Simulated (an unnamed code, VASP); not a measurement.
# Cross-check of TeMoS (2H-MoSTe, 1 layer) between VASP and the unnamed code, part 2 of 2

Wanted: the spread between two codes on one cell, functional and k mesh. Of the first pair: The structure shown is the start of the unnamed-code relaxation below; VASP solves that cell, so the two are compared at the walk's first step.

VASP 6.6.1 and the unnamed code.

So far: The structure; the unnamed code: relaxation, PBE; VASP: single point, PBE, start cell, pair 1.

### Step 3. VASP: single point, PBE, start cell, pair 1 (continued)

Level of this step: PBE, no spin polarisation; plane waves and PAW (Te, Mo_sv, S) (VASP).

Numbers of over 12 decimals in the logs are rounded to 6 here.

OUTCAR, selected parts (step 3):

```text
ion  position               nearest neighbor table
   1  0.333  0.667  0.431-   2 2.79   2 2.79   2 2.79
   2  0.000  0.000  0.510-   3 2.46   3 2.46   3 2.46   1 2.79   1 2.79   1 2.79
   3  0.333  0.667  0.569-   2 2.46   2 2.46   2 2.46

  LATTYP: Found a hexagonal cell.
 ALAT       =     3.3650000000
 C/A-ratio  =     7.5778163447

 Subroutine GETGRP returns: Found  6 space group operations
 (whereof  6 operations were pure point group operations)

The static configuration has the point symmetry C_3v.

 Found     19 irreducible k-points:

   k-points           NKPTS =     19   k-points in BZ     NKDIM =     19   number of bands    NBANDS=     19

   dimension x,y,z NGX =    24 NGY =   24 NGZ =  168
   dimension x,y,z NGXF=    48 NGYF=   48 NGZF=  336

   ENCUT  =  400.0 eV  29.40 Ry    5.42 a.u.   5.49  5.49 41.58*2*pi/ulx,y,z

   NELECT =      26.0000    total number of electrons

 k-points in reciprocal lattice and weights: Automatic mesh
   0.00000000  0.00000000  0.00000000       0.007
   0.08333333  0.00000000  0.00000000       0.042
   0.16666667  0.00000000  0.00000000       0.042
   0.25000000  0.00000000  0.00000000       0.042
   0.33333333  0.00000000  0.00000000       0.042
   0.41666667  0.00000000  0.00000000       0.042
   0.50000000  0.00000000  0.00000000       0.021
   0.08333333  0.08333333  0.00000000       0.042
   0.16666667  0.08333333  0.00000000       0.083
[...]
0.33333333  0.25000000  0.00000000       0.083
   0.33333333  0.33333333  0.00000000       0.014

 dipolmoment           0.000000      0.000000      0.082117 electrons x Angstroem

 average (electrostatic) potential at core
       1 -96.3199       2 -83.5999       3 -93.2205

 E-fermi :  -1.3500

 k-point     1 :       0.0000    0.0000    0.0000
  band No.  band energies     occupation
    ...
      9      -4.3604      2.00000
     10      -4.3604      2.00000
     11      -2.5954      2.00000
     12      -2.5953      2.00000
     13      -1.8358      1.99988
     14       0.6723      0.00000
     15       0.6723      0.00000
     16       1.6168      0.00000
     17       1.6168      0.00000
     18       1.8478      0.00000
    ...

 k-point     2 :       0.0833    0.0000    0.0000
  band No.  band energies     occupation
    ...
      9      -4.3272      2.00000
     10      -4.2362      2.00000
     11      -2.7703      2.00000
     12      -2.6694      2.00000
     13      -1.8563      1.99992
     14       0.5380      0.00000
     15       0.7158      0.00000
     16       0.9733      0.00000
     17       1.4859      0.00000
     18       2.0071      0.00000
    ...

 k-point     3 :       0.1667    0.0000    0.0000
  band No.  band energies     occupation
    ...
      9      -4.2842      2.00000
     10      -4.2621      2.00000
     11      -3.2515      2.00000
     12      -2.7763      2.00000
     13      -2.0511      2.00000
     14      -0.1150      0.00000
     15       0.5260      0.00000
     16       0.6043      0.00000
     17       1.3908      0.00000
     18       2.3766      0.00000
    ...

  Total       -1.0825449     -1.0825445     -2.9720238     -0.0000000      0.0000000     -0.0000000
  in kB       -6.9362806     -6.9362783    -19.0428974     -0.0000000      0.0000000     -0.0000000
  external PRESSURE =     -10.9718187 kB  Pullay stress =       0.0000000 kB

  energy-cutoff  :      400.00
  volume of cell :      250.05
      direct lattice vectors                 reciprocal lattice vectors
     3.365000000  0.000000000  0.000000000     0.297176820  0.171575146  0.000000000
    -1.682500000  2.914175000  0.000000000     0.000000000  0.343150291  0.000000000
     0.000000000  0.000000000 25.499352000     0.000000000  0.000000000  0.039216683

 POSITION                                       TOTAL-FORCE (eV/Angst)
 -----------------------------------------------------------------------------------
      0.00000      1.94278     11.00000         0.000000      0.000000      1.011846
      0.00000      0.00000     12.99684        -0.000000     -0.000000     -0.452681
      0.00000      1.94278     14.49935        -0.000000     -0.000000     -0.559165
 -----------------------------------------------------------------------------------
    total drift:                               -0.000000     -0.000510     -0.000228

  FREE ENERGIE OF THE ION-ELECTRON SYSTEM (eV)
  ---------------------------------------------------
  free  energy   TOTEN  =       -19.6764236242 eV

  energy  without entropy=      -19.6764178422  energy(sigma->0) =      -19.67642073

 vacuum level on the upper side and lower side of the slab         4.048         2.533

 total charge
# of ion       s       p       d       tot
------------------------------------------
    1        1.390   1.958   0.060   3.408
    2        2.255   6.158   3.872  12.285
    3        1.358   2.307   0.000   3.665
--------------------------------------------------
tot          5.003  10.423   3.933  19.358

[... 3 further parts left out ...]
```

This run has no spin polarisation, so a moment on Mo, if there is one, isn't seen.

### Step 4. Side by side

Known differences besides the potentials themselves: the data sets hold 36 valence electrons in the unnamed code (on its default PAW (the set named soft_2) files) and 26 in VASP; the cutoff is 420 eV in the unnamed code and 400 eV in VASP. Total energies have different zeros and are not compared.

Forces (eV/Å; atoms numbered as in POSCAR):

```tsv
atom	unnamed code x, y, z	VASP x, y, z
Te1	0.000, 0.000, 1.018	0.000, 0.000, 1.012
Mo2	0.000, 0.000, -0.460	0.000, 0.000, -0.453
S3	0.000, 0.000, -0.557	0.000, 0.000, -0.559
```

The forces differ by 3.3 meV/Å r.m.s., which is 0.8 % of the r.m.s. force of 0.414 eV/Å (both taken over all components). Where the cell holds vacuum, a pressure given here is an average over it and none of the material.

### Step 5. The unnamed code: relaxation, PBE

This run makes the geometry at which the two programs are then compared.

The structure compared here is the end of the unnamed-code relaxation.

This is the run of step 2 again, met here at its other cell.

### Step 6. VASP: single point, PBE, cell relaxed in part, pair 2

The same cell, functional, mesh and smearing now go to VASP, with its own data sets.

The input, INCAR:

```
SYSTEM = TeMoS
PREC = Accurate
ENCUT = 500
EDIFF = 1E-06
NELM = 120
ISMEAR = -1
SIGMA = 0.05
LREAL = .FALSE.
ALGO = Normal
GGA = PE
NBANDS = 19
LASPH = .TRUE.
LORBIT = 11
LWAVE = .FALSE.
LCHARG = .FALSE.
ISIF = 2
LDIPOL = .TRUE.
IDIPOL = 3
DIPOL = 0.5 0.5 0.503
LVHAR = .TRUE.
GGA_COMPAT = .FALSE.
EFERMI = MIDGAP
NELMDL = -8
```

The input, POSCAR:

```
TeMoS
1.0
    3.3671598650      0.0000000000      0.0000000000
   -1.6835799325      2.9160459817      0.0000000000
    0.0000000000      0.0000000000     25.4993515543
Te Mo S
1 1 1
Direct
    0.3333333333      0.6666666667      0.4342134212
    0.0000000000      0.0000000000      0.5088791218
    0.3333333333      0.6666666667      0.5666005917
```

The input, KPOINTS:

```
Automatic mesh
0
Gamma
12 12 1
0 0 0
```

Potentials, in the order of the species: Te, Mo_sv and S (PBE family, release 64).

Command:

```
$ mpirun -np 1 vasp_std
```

What it wrote:

```text
[... set-up lines as in an earlier step ...]
 entering main loop
       N       E                     dE             d eps       ncg     rms          rms(c)
DAV:   1     0.134722247827E+03    0.13472E+03   -0.12521E+04  1018   0.100E+03
DAV:   2    -0.929803069618E+01   -0.14402E+03   -0.14131E+03  1020   0.205E+02
DAV:   3    -0.207406027925E+02   -0.11443E+02   -0.11366E+02   989   0.519E+01
DAV:   4    -0.209316320912E+02   -0.19103E+00   -0.19064E+00  1107   0.711E+00
[...]
DAV:  25    -0.197356898598E+02   -0.10021E-04   -0.45765E-07   619   0.319E-03    0.206E-03
DAV:  26    -0.197356930414E+02   -0.31816E-05   -0.65517E-08   575   0.105E-03    0.145E-03
DAV:  27    -0.197356934229E+02   -0.38147E-06   -0.17412E-08   511   0.526E-04
   1 F= -.19735693E+02 E0= -.19735692E+02  d E =-.285526E-05
```

Parts of OUTCAR (step 6):

```text
  Total       -0.0180264     -0.0180264     -0.0077396      0.0000000      0.0000000      0.0000000
  in kB       -0.1153537     -0.1153537     -0.0495271      0.0000000      0.0000000      0.0000000
  external PRESSURE =      -0.0934115 kB  Pullay stress =       0.0000000 kB

 POSITION                                       TOTAL-FORCE (eV/Angst)
 -----------------------------------------------------------------------------------
     -0.00000      1.94403     11.07216        -0.000000      0.000000     -0.007259
      0.00000      0.00000     12.97609        -0.000000      0.000000      0.013540
     -0.00000      1.94403     14.44795         0.000000     -0.000000     -0.006281
 -----------------------------------------------------------------------------------
    total drift:                                0.000000     -0.000000     -0.000196

  FREE ENERGIE OF THE ION-ELECTRON SYSTEM (eV)
  ---------------------------------------------------
  free  energy   TOTEN  =       -19.7356934229 eV

  energy  without entropy=      -19.7356905676  energy(sigma->0) =      -19.73569200

[... 1 part as in an earlier step ...]

[... 2 further parts left out ...]
[key lines of the parts left out:]
E-fermi :  -1.3072
```

### Step 7. Side by side

What differs besides the data sets and the points named for the pairs above, as far as they apply: the data sets hold 36 valence electrons in the unnamed code (on its default PAW (the set named soft_2) files) and 26 in VASP; the cutoff is 420 eV in the unnamed code and 500 eV in VASP; the unnamed code's pressure holds a Pulay correction, VASP's none. Total energies have different zeros and are not compared.

Both answers:

```tsv
quantity	unnamed code	VASP	difference
pressure (GPa)	0.00	-0.01	+0.01
gap on the k mesh (eV)	1.001	1.011	-0.010
```

The largest component of a force difference here is 16 meV/Å. A gap on the mesh is an upper bound, since the band edges may lie between its points. Where the cell holds vacuum, a pressure given here is an average over it and none of the material.

### Step 8. What came out

| Quantity | Value |
| --- | --- |
| r.m.s. force difference (single point, PBE, start cell, pair 1) | 0.80 % of the r.m.s. force |
| difference in gap on the k mesh (single point, PBE, cell relaxed in part, pair 2) | -0.0097 eV |
| r.m.s. force difference (single point, PBE, cell relaxed in part, pair 2) | 6.5 meV/Å |

The r.m.s. force difference is 6.5 meV/Å (single point, PBE, cell relaxed in part, pair 2), within the 12 meV/Å picked in this series as the mark of a large difference. The data sets hold unlike numbers of valence electrons (36 in the unnamed code and 26 in VASP), so part of the differences may come from the potentials. How closely two codes agree says nothing of how well the functional describes the real material.

[Lines on the potential files, build, host, timing and source positions are cut from VASP's logs without a mark.]

[Logs are printed without paths, hosts, clocks, repeated set-up lines and the standing remarks that a program may print on its own settings, such as how far it seeks lower states.]

[Hosts, paths, dates, database ids (printed as entryN), source tags and the programs' standing remarks are cut or masked in the printed files.]

[VASP runs that did not converge can be left out without a line of their own.]
